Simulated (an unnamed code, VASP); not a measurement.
# Cross-check of TiSeS between VASP and the unnamed code, part 2 of 2

One calculation is typed for both programs; each brings its own data sets. How far apart do they land? The structure shown is the start of the unnamed-code relaxation below; VASP solves that cell, so the two are compared at the walk's first step.

VASP 6.6.1 and the unnamed code.

So far. Step 4 (Side by side): The forces differ by 13 meV/Å r.m.s., which is 20.9 % of the r.m.s. force of 0.064 eV/Å (both taken over all components). Where the cell holds vacuum, a pressure given here is an average over it and none of the material.

**6. The unnamed code: relaxation, PBEsol**

Level of this step: the unnamed code beside VASP: Kohn-Sham DFT, plane waves, PBEsol (unnamed code).

The two programs are compared at the cell with which this relaxation starts, whose forces are those of its first step.

The structure compared here is the start of the unnamed-code relaxation; VASP solves that cell, so the two are compared at the walk's first step.

File input.yaml:

```yaml
crystal:
  lattice:
    - [3.3076470199, 0.0, 0.0]
    - [-1.65382351, 2.9530993257, 0.0]
    - [0.0, 0.0, 30.0]
  atoms:
    - { symbol: Ti, position: [0.0006031478, 0.0012062956, 0.3352830236] }
    - { symbol: S, position: [0.3315923386, 0.6631846772, 0.3806783391] }
    - { symbol: Se, position: [0.6678045136, 0.3356090272, 0.280705304] }
  periodic: [true, true, false]
kpoints:
  mp_grid: { grid: [15, 15, 1] }
hamiltonian:
  xc: pbesol
  pseudopotentials: { kind: paw, paw: { folder: soft_1 }, xc_functional: pbe }
scf:
  occupations: { method: methfessel_paxton, width: 0.2 }
output:
  forces: true
  stress: true
  eigenvalues: true
relax:
  adjacent_minimum: "off"
  f_tol: 0.001
  max_steps: 60
```

Launch:

```console
$ dft run input.yaml --threads 8 --pin off --max-ram 16384MiB --backend cpu --events-out ev --progress --plain --runs-dir out
```

Numbers of over 12 decimals in the logs are rounded to 6 here.

Output:

```text
[...]
Crystal: 3 atoms, lattice volume = 293.034 Å³
Basis set: ecut = 420 eV, 5793 PW (Γ), exchange–correlation on 48×48×432 points (8 copies of the dense FFT grid, shifted against one another)
Bands: 21, of which v1, the nominal top of the filled ones, is band 17 counted from 1 (16 counted from 0)
Symmetry: 2 space group operations
[...]
F+E_penalty+E_count = -8786.68408437 eV   max|allowed force component| = 2.595e-4 eV/Å
  cell:  # Å, volume = 293.0343 Å³
    - [3.3076470199, 2.8001492029503605e-11, 0.0]
    - [-1.653823509975, 2.953099, 0.0]
    - [0.0, 0.0, 30.0]
  atoms:
    - { symbol: Ti, position: [0.000840258, 0.00168052, 0.335274] }
    - { symbol: S, position: [0.330710, 0.661419, 0.380949] }
    - { symbol: Se, position: [0.668450, 0.336900, 0.280444] }
[key lines of the parts left out:]
SCF converged after 5 iterations
Free energy (F): -8786.684084 eV
Fermi energy:    -5.402522 eV
P = ½ c Tr σ = 1.3189 N/m
```

Run time: 19 s. Hardware: 8 threads of Intel Xeon Platinum 8581C at 2.10GHz (Emerald Rapids), shared host; peak memory 1 GiB.

**7. VASP: single point, PBEsol, start cell, pair 2**

The same cell, functional, mesh and smearing now go to VASP, with its own data sets.

File INCAR:

```
SYSTEM = TiSeS
PREC = Accurate
ENCUT = 400
EDIFF = 1E-06
NELM = 120
ISMEAR = 1
SIGMA = 0.2
LREAL = .FALSE.
ALGO = Normal
GGA = PS
NBANDS = 18
LASPH = .TRUE.
LORBIT = 11
LWAVE = .FALSE.
LCHARG = .FALSE.
ISIF = 2
LDIPOL = .TRUE.
IDIPOL = 3
DIPOL = 0.5 0.5 0.332
LVHAR = .TRUE.
GGA_COMPAT = .FALSE.
NELMDL = -8
KPAR = 2
```

File POSCAR:

```
TiSeS
1.0
    3.3076470199      0.0000000000      0.0000000000
   -1.6538235100      2.9530993257      0.0000000000
    0.0000000000      0.0000000000     30.0000000000
Ti S Se
1 1 1
Direct
    0.0006030952      0.0012061904      0.3352830333
    0.3315923008      0.6631846017      0.3806783333
    0.6678045488      0.3356090977      0.2807053000
```

File KPOINTS:

```
Automatic mesh
0
Gamma
15 15 1
0 0 0
```

Potentials, in the order of the species: Ti_sv, S and Se (PBE family, release 64).

Launch:

```console
$ mpirun -np 2 vasp_std
```

Output:

```text
[banner, memory and clock lines left out]
running    2 mpi-ranks, on    1 nodes
[...]
[... a notice as in an earlier step ...]

 LDA part: xc-table for (Slater+PW92), standard interpolation
 POSCAR, INCAR and KPOINTS ok, starting setup
[...]
entering main loop
       N       E                     dE             d eps       ncg     rms          rms(c)
DAV:   1     0.159480215682E+03    0.15948E+03   -0.97841E+03  2840   0.833E+02
DAV:   2     0.105136601464E+00   -0.15938E+03   -0.15559E+03  3114   0.233E+02
DAV:   3    -0.223191616703E+02   -0.22424E+02   -0.22308E+02  4052   0.809E+01
DAV:   4    -0.232652489715E+02   -0.94609E+00   -0.94429E+00  3180   0.158E+01
[...]
DAV:  27    -0.202223301995E+02   -0.59714E-05   -0.29276E-07  2126   0.237E-03    0.503E-04
DAV:  28    -0.202223319724E+02   -0.17729E-05   -0.33286E-08  1914   0.857E-04    0.347E-04
DAV:  29    -0.202223328348E+02   -0.86234E-06   -0.26998E-08  1710   0.758E-04
   1 F= -.20222333E+02 E0= -.20222657E+02  d E =0.972146E-03
```

From OUTCAR (step 7):

```text
  Total        1.4928022      0.3661880      0.2847556     -0.0000000     -0.0970959      0.0000000
  in kB        8.1619587      2.0021481      1.5569130     -0.0000000     -0.5308758      0.0000000
  external PRESSURE =       3.9070066 kB  Pullay stress =       0.0000000 kB

 POSITION                                       TOTAL-FORCE (eV/Angst)
 -----------------------------------------------------------------------------------
     -0.00000      0.00356     10.05849        -0.000000      0.017443     -0.003493
     -0.00000      1.95845     11.42035         0.000000     -0.042000      0.128841
      1.65382      0.99109      8.42116        -0.000000      0.024556     -0.125348
 -----------------------------------------------------------------------------------
    total drift:                                0.000000     -0.000096      0.000064

  FREE ENERGIE OF THE ION-ELECTRON SYSTEM (eV)
  ---------------------------------------------------
  free  energy   TOTEN  =       -20.2223328348 eV

  energy  without entropy=      -20.2233049809  energy(sigma->0) =      -20.22265688

[... 3 further parts left out ...]
[key lines of the parts left out:]
E-fermi :  -3.2181
```

The run ends at a pressure of 0.39 GPa, with forces up to 0.14 eV/Å.

**8. Differences**

What differs besides the data sets and the points named for the pairs above, as far as they apply: the data sets hold 34 valence electrons in the unnamed code (on its PAW soft_1 files) and 24 in VASP. Total energies have different zeros and are not compared.

Forces (eV/Å; atoms numbered as in POSCAR):

```
atom       unnamed x, y, z          VASP x, y, z
 Ti1  0.000, 0.019, -0.011  0.000, 0.017, -0.003
  S2  0.000, -0.042, 0.102  0.000, -0.042, 0.129
 Se3  0.000, 0.023, -0.091  0.000, 0.025, -0.125
```

The forces differ by 15 meV/Å r.m.s., which is 23.5 % of the r.m.s. force of 0.062 eV/Å (both taken over all components). Where the cell holds vacuum, a pressure given here is an average over it and none of the material.

**9. The unnamed code: relaxation, PBEsol**

The two programs are compared at the cell with which this relaxation starts, whose forces are those of its first step.

The structure compared here is the start of the unnamed-code relaxation; VASP solves that cell, so the two are compared at the walk's first step.

input.yaml, the sections that differ from step 6:

```yaml
crystal:
  lattice:
    - [3.3417464737, 0.0, 0.0]
    - [-1.6708732369, 2.9530993257, 0.0]
    - [0.0, 0.0, 30.0]
  atoms:
    - { symbol: Ti, position: [0.0002988909, 0.0005977817, 0.3352961368] }
    - { symbol: S, position: [0.332472303, 0.6649446059, 0.3804098904] }
    - { symbol: Se, position: [0.6672288062, 0.3344576124, 0.2809606395] }
  periodic: [true, true, false]
# kpoints, hamiltonian, scf, output, relax: as in step 6
```

Launch:

```console
$ dft run input.yaml --threads 8 --pin off --max-ram 16384MiB --backend cpu --events-out ev --progress --plain --runs-dir out
```

Output:

```text
[...]
Crystal: 3 atoms, lattice volume = 296.055 Å³
Basis set: ecut = 420 eV, 5825 PW (Γ), exchange–correlation on 48×48×432 points (8 copies of the dense FFT grid, shifted against one another)
Bands: 21, of which v1, the nominal top of the filled ones, is band 17 counted from 1 (16 counted from 0)
Symmetry: 2 space group operations
[...]
--- Relaxed structure (5 steps of the walk, 5 accepted, 0 SCFs on fresh bases) ---
  F+E_penalty+E_count = -8786.69545520 eV   max|allowed force component| = 2.151e-4 eV/Å
  cell:  # Å, volume = 296.0553 Å³
    - [3.3417464737, 2.8289922255022875e-11, 0.0]
    - [-1.670873, 2.953099, 0.0]
    - [0.0, 0.0, 30.0]
  atoms:
    - { symbol: Ti, position: [0.000603148, 0.0012063, 0.335283] }
    - { symbol: S, position: [0.331592, 0.663185, 0.380678] }
    - { symbol: Se, position: [0.667805, 0.335609, 0.280705] }
[key lines of the parts left out:]
SCF converged after 5 iterations
Free energy (F): -8786.695455 eV
Fermi energy:    -5.415725 eV
P = ½ c Tr σ = 0.8624 N/m
```

Elapsed: 19 s, on 8 threads of Intel Xeon Platinum 8581C at 2.10GHz (Emerald Rapids), shared host; peak memory 1 GiB.

**10. VASP: single point, PBEsol, start cell, pair 3**

The same cell, functional, mesh and smearing now go to VASP, with its own data sets.

INCAR is that of step 7.

File POSCAR:

```
TiSeS
1.0
    3.3417464737      0.0000000000      0.0000000000
   -1.6708732369      2.9530993257      0.0000000000
    0.0000000000      0.0000000000     30.0000000000
Ti S Se
1 1 1
Direct
    0.0002988386      0.0005976772      0.3352961333
    0.3324722239      0.6649444477      0.3804099000
    0.6672288824      0.3344577649      0.2809606333
```

KPOINTS is that of step 7.

Launch:

```console
$ mpirun -np 2 vasp_std
```

Output:

```text
[... set-up lines as in an earlier step ...]
 entering main loop
       N       E                     dE             d eps       ncg     rms          rms(c)
DAV:   1     0.159155594651E+03    0.15916E+03   -0.97479E+03  2816   0.832E+02
DAV:   2     0.386871877913E+00   -0.15877E+03   -0.15510E+03  3086   0.232E+02
DAV:   3    -0.223911959867E+02   -0.22778E+02   -0.22651E+02  4020   0.810E+01
DAV:   4    -0.233335306847E+02   -0.94233E+00   -0.94019E+00  3206   0.158E+01
[...]
DAV:  27    -0.202339623306E+02   -0.50411E-05   -0.23270E-07  2084   0.229E-03    0.474E-04
DAV:  28    -0.202339642601E+02   -0.19295E-05   -0.41109E-08  1880   0.890E-04    0.325E-04
DAV:  29    -0.202339650455E+02   -0.78545E-06   -0.26454E-08  1690   0.776E-04
   1 F= -.20233965E+02 E0= -.20234320E+02  d E =0.106528E-02
```

Parts of OUTCAR (step 10):

```text
  Total        1.0339887      0.2716572      0.2741727     -0.0000000     -0.0911298      0.0000000
  in kB        5.5956891      1.4701408      1.4837541     -0.0000000     -0.4931718      0.0000000
  external PRESSURE =       2.8498613 kB  Pullay stress =       0.0000000 kB

 POSITION                                       TOTAL-FORCE (eV/Angst)
 -----------------------------------------------------------------------------------
     -0.00000      0.00177     10.05888        -0.000000      0.018278     -0.006091
      0.00000      1.96365     11.41230         0.000000     -0.040623      0.127245
      1.67087      0.98769      8.42882        -0.000000      0.022345     -0.121154
 -----------------------------------------------------------------------------------
    total drift:                                0.000000     -0.000170      0.000382

  FREE ENERGIE OF THE ION-ELECTRON SYSTEM (eV)
  ---------------------------------------------------
  free  energy   TOTEN  =       -20.2339650455 eV

  energy  without entropy=      -20.2350303285  energy(sigma->0) =      -20.23432014

[... 1 part as in an earlier step ...]

[... 2 further parts left out ...]
[key lines of the parts left out:]
E-fermi :  -3.2491
```

The run ends at a pressure of 0.28 GPa, with forces up to 0.13 eV/Å.

**11. Side by side**

What differs besides the data sets and the points named for the pairs above, as far as they apply: the data sets hold 34 valence electrons in the unnamed code (on its PAW soft_1 files) and 24 in VASP. Total energies have different zeros and are not compared.

Forces (eV/Å; atoms numbered as in POSCAR):

```
atom       unnamed x, y, z          VASP x, y, z
 Ti1  0.000, 0.019, -0.013  0.000, 0.018, -0.006
  S2  0.000, -0.040, 0.100  0.000, -0.041, 0.127
 Se3  0.000, 0.021, -0.088  0.000, 0.022, -0.121
```

The forces differ by 15 meV/Å r.m.s., which is 23.8 % of the r.m.s. force of 0.061 eV/Å (both taken over all components). Where the cell holds vacuum, a pressure given here is an average over it and none of the material.

**12. Summary of results**

| Item | Value |
| --- | --- |
| r.m.s. force difference (single point, PBEsol, start cell, pair 1) | 13 meV/Å |
| r.m.s. force difference (single point, PBEsol, start cell, pair 2) | 15 meV/Å |
| r.m.s. force difference (single point, PBEsol, start cell, pair 3) | 15 meV/Å |

**Reading.** The r.m.s. force difference is 15 meV/Å (single point, PBEsol, start cell, pair 2), beyond the 12 meV/Å picked in this series as the mark of a large difference. The data sets hold unlike numbers of valence electrons (34 in the unnamed code and 24 in VASP), so part of the differences may come from the potentials. Single point, PBEsol, start cell, pair 1, VASP with the data sets Ti, S and Se_sv_GW and a cutoff of 620 eV: r.m.s. force difference goes from 13 to 21 meV/Å. What causes the difference of the single point, PBEsol, start cell, pair 2 pair stays open here. What causes the difference of the single point, PBEsol, start cell, pair 3 pair stays open here. 11 further pairs of this series are not shown here. Such differences can come from data sets, numerical settings and the points named under the comparisons, not from the functional's error against experiment.

[Lines on the potential files, build, host, timing and source positions are cut from VASP's logs without a mark.]

[Logs are printed without paths, hosts, clocks, repeated set-up lines and the standing remarks that a program may print on its own settings, such as how far it seeks lower states.]

[Hosts, paths, dates, database ids (printed as entryN), source tags and the programs' standing remarks are cut or masked in the printed files.]

[VASP runs that did not converge can be left out without a line of their own.]
